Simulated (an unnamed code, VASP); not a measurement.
# Hg2C (antifluorite type (invented)) in two plane-wave programs, part 2 of 2

One calculation is typed for both programs; each brings its own data sets. How far apart do they land? The cell is generated by rule, not measured, and may not be a known phase. The cell is taken from a series of runs on this material, whose earlier steps may have relaxed, scaled, displaced or heated it; both programs get it as it stands.

VASP 6.6.1 and the unnamed code.

So far: The starting structure; VASP: relaxation of cell and atoms, PBE.

## (3) the unnamed code: relaxation of cell and atoms, PBE

Level of this step: the unnamed code beside VASP: Kohn-Sham DFT, plane waves, PBE (unnamed code).

The unnamed code runs on its default PAW (the set named soft_2) files.

The same cell, functional, mesh and smearing now go to the unnamed code, which takes its cutoff from its data sets.

The input, input.yaml:

```yaml
crystal:
  lattice:
    - [0.0, 3.0341200433, 3.0341200433]
    - [3.0341200433, 0.0, 3.0341200433]
    - [3.0341200433, 3.0341200433, 0.0]
  atoms:
    - { symbol: C, position: [0.0, 0.0, 0.0] }
    - { symbol: Hg, position: [0.25, 0.25, 0.25] }
    - { symbol: Hg, position: [0.75, 0.75, 0.75] }
kpoints:
  mp_grid: { grid: [12, 12, 12] }
hamiltonian:
  xc: pbe
scf:
  occupations: { method: gaussian, width: 0.1 }
output:
  forces: true
  stress: true
  eigenvalues: true
  write_density: true
  write_potential: true
  elf: true
  volumetric_format: npy
relax:
  adjacent_minimum: "off"
  f_tol: 0.005
  max_steps: 80
  cell: { stress_tol: 0.05 }
```

Command:

```sh
$ dft run input.yaml --threads 2 --pin off --max-ram 5120MiB --backend cpu --events-out ev --progress --plain --runs-dir out
```

Numbers of over 12 decimals in the logs are rounded to 6 here.

The program printed:

```text
Engine: dft, aarch64-unknown-linux-gnu
Pseudopotentials: kind: paw
Pseudopotential: C, paw, valence charge 4, recommended cutoff 420 eV (normal), C.paw
Pseudopotential: Hg, paw, valence charge 20, recommended cutoff 420 eV (normal), Hg.paw
Functional definition: PBE
  parameter kappa = 0.804
  parameter beta = 0.066725
  exchange = pbe_x(kappa = kappa, mu = beta*pi^2/3)
  correlation = pbe_c(beta = beta)
Crystal: 3 atoms, lattice volume = 55.864 Å³
Basis set: ecut = 420 eV, 1067 PW (Γ), exchange–correlation on 60×60×60 points (8 copies of the dense FFT grid, shifted against one another)
Bands: 27, of which v1, the nominal top of the filled ones, is band 22 counted from 1 (21 counted from 0)
Symmetry: 48 space group operations
Space group: Fm-3m (ITA 225), of the structure as read, at distance tolerance 3.8e-5 Å
k-points: 72 of 1728
Non-local potential: C, projectors of the file, l = 0: 2, l = 1: 2, l = 2: 1
Non-local potential: Hg, projectors of the file, l = 0: 3, l = 1: 2, l = 2: 2, l = 3: 1
PAW form: soft (Blöchl's): semilocal exchange-correlation on the pseudo side does not see the compensation charge
PAW one-centre angular grid: C, 110 points (default); XC on 64 Gauss nodes
PAW one-centre angular grid: Hg, 590 points (default); XC on 64 Gauss nodes
Initial density: superposition of atomic densities (neutral atoms: chi_scale 0, normalization atom), corrected by the library's trained network
Initial wavefunctions: pseudopotential atomic-orbital guess
Functional: x = pbe(κ = 0.804, μ = 0.219515), c = pbe(β = 0.066725)
SCF iter   1: F=—  HF=-27873.031593 eV  |F-HF|=—  |Δ(HF+E_count)|=         —  Δρ=3.35e-3  dr2=1.02e-2  ethr=1.77e-3  ⟨swp⟩=5.3  Hψ=7210  notcnv=0
preconditioner: auto → LDOS  [metal: Δε(μ)=0.043 eV  Ē_g=10.352 eV  σ=0.100 eV  W_gap=0.24  n_scr=14 (ndim 8)  ℏωp=26.3 eV  f_vac=0.041  D(μ)=1.14/eV (n_scr^D=8)  β→1.0]
SCF iter   2: F=—  HF=-27873.031672 eV  |F-HF|=—  |Δ(HF+E_count)|=   7.87e-5  Δρ=8.78e-4  dr2=3.49e-4  ethr=2.31e-5  ⟨swp⟩=2.1  Hψ=3326  notcnv=0
SCF iter   3: F=—  HF=-27873.031647 eV  |F-HF|=—  |Δ(HF+E_count)|=   2.52e-5  Δρ=6.37e-4  dr2=1.86e-4  ethr=7.92e-7  ⟨swp⟩=2.0  Hψ=3402  notcnv=0
SCF iter   4: F=—  HF=-27873.031566 eV  |F-HF|=—  |Δ(HF+E_count)|=   8.01e-5  Δρ=9.40e-5  dr2=3.92e-6  ethr=4.23e-7  ⟨swp⟩=2.8  Hψ=3859  notcnv=0
SCF iter   5: F=—  HF=-27873.031577 eV  |F-HF|=—  |Δ(HF+E_count)|=   1.01e-5  Δρ=9.37e-6  dr2=3.49e-8  ethr=8.91e-9  ⟨swp⟩=2.5  Hψ=3625  notcnv=0
SCF iter   6: F=-27873.031577 eV  HF=-27873.031577 eV  |F-HF|=6.55e-11  |Δ(HF+E_count)|=   2.72e-9  Δρ=4.51e-7  dr2=7.90e-11  ethr=7.92e-11  ⟨swp⟩=7.1  Hψ=11388  notcnv=0
SCF 1 converged in 6 iterations: F = -27873.031577 eV  dr2 = 7.90e-11
  greatest PAW one-centre occupation: 1.000 electrons in one spin orbital (limit 2), on the Hg atom at site 2 (counted from 0), in its partial waves of l = 0
relax step   1: F+E_penalty+E_count = -27873.03157655 eV  Δ(F+E_penalty+E_count) = +0.000e0 eV  max|allowed force component| = 6.168e-18 eV/Å  Δτ_max = 0.0000 Å  P = -0.145 GPa  Ω = 55.864 Å³  (6 SCF iters, dr2 threshold 1.00e-7 eV, accepted)
[...]
relax step   2: F+E_penalty+E_count = -27873.03175499 eV  Δ(F+E_penalty+E_count) = -1.784e-4 eV  max|allowed force component| = 5.551e-17 eV/Å  Δτ_max = 0.0000 Å  P = +0.129 GPa  Ω = 55.655 Å³  energy of the carried Pulay correction = +1.674e-4 eV  (4 SCF iters, dr2 threshold 5.28e-8 eV, accepted)
[...]
relax step   3: F+E_penalty+E_count = -27873.03171561 eV  Δ(F+E_penalty+E_count) = +3.938e-5 eV  max|allowed force component| = 7.247e-17 eV/Å  Δτ_max = 0.0000 Å  P = -0.000 GPa  Ω = 55.753 Å³  energy of the carried Pulay correction = +8.868e-5 eV  (4 SCF iters, dr2 threshold 4.18e-8 eV, accepted)
[...]
relax step   4: F+E_penalty+E_count = -27873.03162286 eV  Δ(F+E_penalty+E_count) = +9.275e-5 eV  max|allowed force component| = 7.710e-17 eV/Å  Δτ_max = 0.0000 Å  P = -0.002 GPa  Ω = 55.753 Å³  stress off target by 1.70e-3 GPa  SCF on the basis re-selected at this cell (its energy is not comparable with the rows above)  (4 SCF iters)
basis re-selected at this cell: Δ(F+E_penalty+E_count) = +9.275e-5 eV, ΔP = -0.001 GPa vs the last step (what re-selecting the basis moved, of the pressure what is left beyond the Pulay correction that the steps carried, after the strain that the cell walked since its last selection, with what the two solves' SCF thresholds leave and, on support functions, any second-order correction that the steps lacked; it is no m [...]
SCF converged after 4 iterations
Free energy (F): -27873.031623 eV
Harris-Foulkes:  -27873.031623 eV  (|F-HF|=7.28e-12)
Internal energy: -27873.025842 eV  (E = F + TS)
E sigma→0 (E₀):  -27873.028732 eV
Entropy (-TS):   -0.005781 eV (-1.927 meV/atom)
Fermi energy:    13.836276 eV
--- Per-component energies (eV) ---
  E_band       = -791.659746
  E_kinetic    = 1284.191278
  E_local      = -5371.234459  (includes V_loc(G=0)·N_el)
  E_nonlocal   = 173.394395
  E_hartree    = 2294.063607
  E_xc         = -486.010659
  E_vxc        = -580.393491  (∫ρ·V_xc dr)
  E_paw        = -19985.891304  (= ΣΔE_a)
  E_vpaw       = -885.746228  (= ΣTr[D̂ρ^β])
  E_aug_tail   = 0.001802  (compensation charges beyond the density's cutoff)
  E_ewald      = -5781.540501
  E_smearing   = -0.005781  (= −TS)
  E_closure    = 0.000000  (closes the sum)
  Σ components = -27873.031623   (vs F -27873.031623, Δ=0.00e0)
--- Forces (eV/Å), atoms counted from 1 ---
  atom   1  C      0.00000000    -0.00000000    -0.00000000
  atom   2  Hg     0.00000000     0.00000000     0.00000000
  atom   3  Hg    -0.00000000    -0.00000000    -0.00000000
  max |Σ_I F_I| component: 1.85e-17 eV/Å
--- Stress (GPa, compression-positive) ---
       -0.001701      -0.000000      -0.000000
       -0.000000      -0.001701      -0.000000
       -0.000000      -0.000000      -0.001701
  P = ⅓ Tr σ = -0.0017 GPa (-0.017 kbar)
--- Band table (eV; the first three rows and the last of 72) ---
  k-point 0: bands = [... 18 lower, 8.2668, 10.7851, 14.2155, 14.2155, 14.2155, 17.6954, 17.6954, 17.6954, ... 1 higher]
  k-point 1: bands = [... 18 lower, 8.2031, 10.7584, 14.0679, 14.1459, 14.1459, 16.4538, 17.8601, 17.8601, ... 1 higher]
  k-point 2: bands = [... 18 lower, 8.0230, 10.6239, 13.4384, 13.9842, 13.9842, 15.9620, 18.2753, 18.2753, ... 1 higher]
  k-point 71: bands = [... 18 lower, 7.9005, 10.0727, 10.0727, 10.6939, 16.4964, 16.4964, 17.4657, 17.8043, ... 1 higher]
--- Relaxed structure (3 steps of the walk, 3 accepted, 1 SCFs on fresh bases) ---
  F+E_penalty+E_count = -27873.03162286 eV   max|allowed force component| = 7.710e-17 eV/Å   (the final SCF, on the basis selected at the relaxed cell)
  cell:  # Å, volume = 55.7531 Å³
    - [0, 3.032119, 3.032119]
    - [3.032119, 0, 3.032119]
    - [3.032119, 3.032119, 0]
  atoms:
    - { symbol: C, position: [0, 0, 0] }
    - { symbol: Hg, position: [0.25, 0.25, 0.25] }
    - { symbol: Hg, position: [0.750000, 0.750000, 0.750000] }
```

Elapsed: 9.3 s, on 2 threads of Arm Neoverse V2, shared host.

In the SCF lines HF is the Harris–Foulkes energy and dr2 the Hartree energy of the density residual, in eV; the loop may stop once dr2 is under the threshold and the program's other checks hold. Hψ counts applications of the Hamiltonian.

## (4) Comparison

Known differences besides the potentials themselves: the data sets hold 44 valence electrons in the unnamed code (on its default PAW (the set named soft_2) files) and 28 in VASP; the cutoff is 420 eV in the unnamed code and 600 eV in VASP; the unnamed code adds a Pulay correction to the stress that steers its cell, VASP none. Total energies have different zeros and are not compared.

The two programs side by side:

```
                                         quantity  unnamed  VASP  difference
                                      volume (Å³)   55.75  56.26     -0.90 %
edge a after relaxation, in the typed setting (Å)   4.288  4.301     -0.30 %
```

## (5) Results

```yaml
difference_in_volume_relaxation_of_cell_and_atoms_pbe: -0.90 %
```

**Reading.** The difference in volume is -0.90 % (relaxation of cell and atoms, PBE), within the 1.2 % picked in this series as the mark of a large difference, as far as the stopping tolerances let one tell. The data sets hold unlike numbers of valence electrons (44 in the unnamed code and 28 in VASP), so part of the differences may come from the potentials. How closely two codes agree says nothing of how well the functional describes the real material.

[Lines on the potential files, build, host, timing and source positions are cut from VASP's logs without a mark.]

[Logs are printed without paths, hosts, clocks, repeated set-up lines and the standing remarks that a program may print on its own settings, such as how far it seeks lower states.]

[Hosts, paths, dates, database ids (printed as entryN), source tags and the programs' standing remarks are cut or masked in the printed files.]

[VASP runs that did not converge can be left out without a line of their own.]
